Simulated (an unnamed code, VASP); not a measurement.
# Cross-check of WSeS (2H-WSSe monolayer) between VASP and the unnamed code, part 2 of 2

Aim: how closely do two programs agree when they are given the same cell, functional and k mesh? Of the first pair: The structure shown is the start of the unnamed-code relaxation below; VASP solves that cell, so the two are compared at the walk's first step.

VASP 6.6.1 and the unnamed code.

So far: Set-up; the unnamed code: relaxation, PBE with D4; VASP: single point, PBE with D4, start cell, pair 1.

**4. Comparison**

Known differences besides the potentials themselves: the unnamed code cuts the interaction across the vacuum, VASP repeats the sheet with a dipole correction (LDIPOL); the data sets hold 36 valence electrons in the unnamed code (on its default PAW (the set named soft_2) files) and 18 in VASP; the cutoff is 420 eV in the unnamed code and 520 eV in VASP. Total energies have different zeros and are not compared.

Forces (eV/Å; atoms numbered as in POSCAR):

| atom | unnamed code x, y, z | VASP x, y, z |
| --- | --- | --- |
| Se1 | 0.000, 0.000, 2.714 | 0.000, 0.000, 2.782 |
| W2 | 0.000, 0.000, -0.183 | 0.000, 0.000, -0.152 |
| S3 | 0.000, 0.000, -2.531 | 0.000, 0.000, -2.630 |

The forces differ by 41 meV/Å r.m.s., which is 3.2 % of the r.m.s. force of 1.277 eV/Å (both taken over all components). Where the cell holds vacuum, a pressure given here is an average over it and none of the material.

**5. Other set-ups**

Further runs change the set-up of one program: the unnamed code's method, potentials or start, or VASP's data sets, cutoff or form of LDA. The table gives that difference for each run.

| run | r.m.s. force difference (meV/Å) |
| --- | --- |
| as above | 41 |
| VASP with the data sets Se_sv_GW, W and S and a cutoff of 620 eV | 43 |

**6. The unnamed code: relaxation, PBE with D4**

This run makes the geometry at which the two programs are then compared.

The structure compared here is the end of the unnamed-code relaxation.

This is the run of step 2 again, met here at its other cell.

**7. VASP: single point, PBE with D4, relaxed cell, pair 2**

The same cell, functional, mesh and smearing now go to VASP, with its own data sets.

INCAR reads:

```
SYSTEM = WSeS
PREC = Accurate
ENCUT = 520
EDIFF = 1E-06
NELM = 120
ISMEAR = -1
SIGMA = 0.05
LREAL = .FALSE.
ALGO = Normal
GGA = PE
IVDW = 13
NBANDS = 15
LASPH = .TRUE.
LORBIT = 11
LWAVE = .FALSE.
LCHARG = .FALSE.
ISIF = 2
LDIPOL = .TRUE.
IDIPOL = 3
DIPOL = 0.5 0.5 0.35
LVHAR = .TRUE.
GGA_COMPAT = .FALSE.
EFERMI = MIDGAP
NELMDL = -8
```

POSCAR reads:

```
WSeS
1.0
    3.2184262271      0.0000000000      0.0000000000
   -1.6092131135      2.7872388729      0.0000000000
    0.0000000000      0.0000000000     31.0096256151
Se W S
1 1 1
Direct
    0.3333333333      0.6666666667      0.2960024636
    1.0000000000      0.0000000000      0.3514091764
    0.3333333333      0.6666666667      0.4011509305
```

KPOINTS reads:

```
Automatic mesh
0
Gamma
12 12 1
0 0 0
```

Potentials, in the order of the species: Se, W and S (PBE family, release 64).

Launch:

```sh
$ mpirun -np 1 vasp_std
```

Numbers of over 12 decimals in the logs are rounded to 6 here.

Output:

```text
[... set-up lines as in an earlier step ...]
 entering main loop
       N       E                     dE             d eps       ncg     rms          rms(c)
DAV:   1     0.136437243641E+03    0.13644E+03   -0.56095E+03   570   0.842E+02
DAV:   2    -0.634277438627E+01   -0.14278E+03   -0.13166E+03  1000   0.152E+02
DAV:   3    -0.235663142260E+02   -0.17224E+02   -0.17102E+02   773   0.697E+01
DAV:   4    -0.239075268935E+02   -0.34121E+00   -0.33943E+00   774   0.122E+01
[...]
DAV:  25    -0.226617026101E+02   -0.18409E-05   -0.37849E-08   586   0.616E-04    0.195E-04
DAV:  26    -0.226617049547E+02   -0.23445E-05   -0.69655E-08   537   0.731E-04    0.253E-04
DAV:  27    -0.226617055988E+02   -0.64411E-06   -0.99664E-09   551   0.379E-04
   1 F= -.23747672E+02 E0= -.23747672E+02  d E =-.205211E-08
```

From OUTCAR (step 7):

```text
  Edisp (eV):   -1.08597

  Total      -0.20169    -0.20169    -0.18418    -0.00000    -0.00000     0.00000
  in kB      -1.16167    -1.16167    -1.06083    -0.00000    -0.00000     0.00000
  external pressure =       -1.13 kB  Pullay stress =        0.00 kB

 POSITION                                       TOTAL-FORCE (eV/Angst)
 -----------------------------------------------------------------------------------
     -0.00000      1.85816      9.17893        -0.000000      0.000000      0.047612
      0.00000      0.00000     10.89707        -0.000000      0.000000      0.020429
     -0.00000      1.85816     12.43954         0.000000     -0.000000     -0.068040
 -----------------------------------------------------------------------------------
    total drift:                                0.000000     -0.000000     -0.000159

  FREE ENERGIE OF THE ION-ELECTRON SYSTEM (eV)
  ---------------------------------------------------
  free  energy   TOTEN  =       -23.7476716101 eV

  energy  without entropy=      -23.7476716081  energy(sigma->0) =      -23.74767161

[... 1 part as in an earlier step ...]

[... 2 further parts left out ...]
[key lines of the parts left out:]
E-fermi :  -2.3280
```

**8. Side by side**

What differs besides the data sets and the points named for the pairs above, as far as they apply: the data sets hold 36 valence electrons in the unnamed code (on its default PAW (the set named soft_2) files) and 18 in VASP. Total energies have different zeros and are not compared.

The two programs side by side:

| quantity | unnamed code | VASP | difference |
| --- | --- | --- | --- |
| gap on the k mesh (eV) | 1.794 | 1.788 | +0.007 |

Forces (eV/Å; atoms numbered as in POSCAR):

| atom | unnamed code x, y, z | VASP x, y, z |
| --- | --- | --- |
| Se1 | 0.000, 0.000, 0.000 | 0.000, 0.000, 0.048 |
| W2 | 0.000, 0.000, 0.000 | 0.000, 0.000, 0.020 |
| S3 | 0.000, 0.000, 0.000 | 0.000, 0.000, -0.068 |

The forces differ by 28 meV/Å r.m.s., where the r.m.s. force is 0.000 eV/Å in the unnamed code and 0.029 eV/Å in VASP: the atoms lie near their places of rest in the unnamed code, so a percentage would say little (all taken over all components). A gap on the mesh is an upper bound, since the band edges may lie between its points; neither run holds spin-orbit coupling, which can move the band edges of a compound of W. Where the cell holds vacuum, a pressure given here is an average over it and none of the material.

**9. Outcome**

```yaml
r_m_s_force_difference_single_point_pbe_with_d4_start_cell_pair_1: 3.2 % of the r.m.s. force
r_m_s_force_difference_single_point_pbe_with_d4_relaxed_cell_pair_2: 28 meV/Å
```

The r.m.s. force difference is 28 meV/Å (single point, PBE with D4, relaxed cell, pair 2), beyond the 12 meV/Å picked in this series as the mark of a large difference. The data sets hold unlike numbers of valence electrons (36 in the unnamed code and 18 in VASP), so part of the differences may come from the potentials. For single point, PBE with D4, start cell, pair 1, no further run moves any of the tabulated differences by more than a quarter of its size. What causes the difference of the single point, PBE with D4, relaxed cell, pair 2 pair stays open here. Such differences can come from data sets, numerical settings and the points named under the comparisons, not from the functional's error against experiment.

[Lines on the potential files, build, host, timing and source positions are cut from VASP's logs without a mark.]

[Logs are printed without paths, hosts, clocks, repeated set-up lines and the standing remarks that a program may print on its own settings, such as how far it seeks lower states.]

[Hosts, paths, dates, database ids (printed as entryN), source tags and the programs' standing remarks are cut or masked in the printed files.]

[VASP runs that did not converge can be left out without a line of their own.]
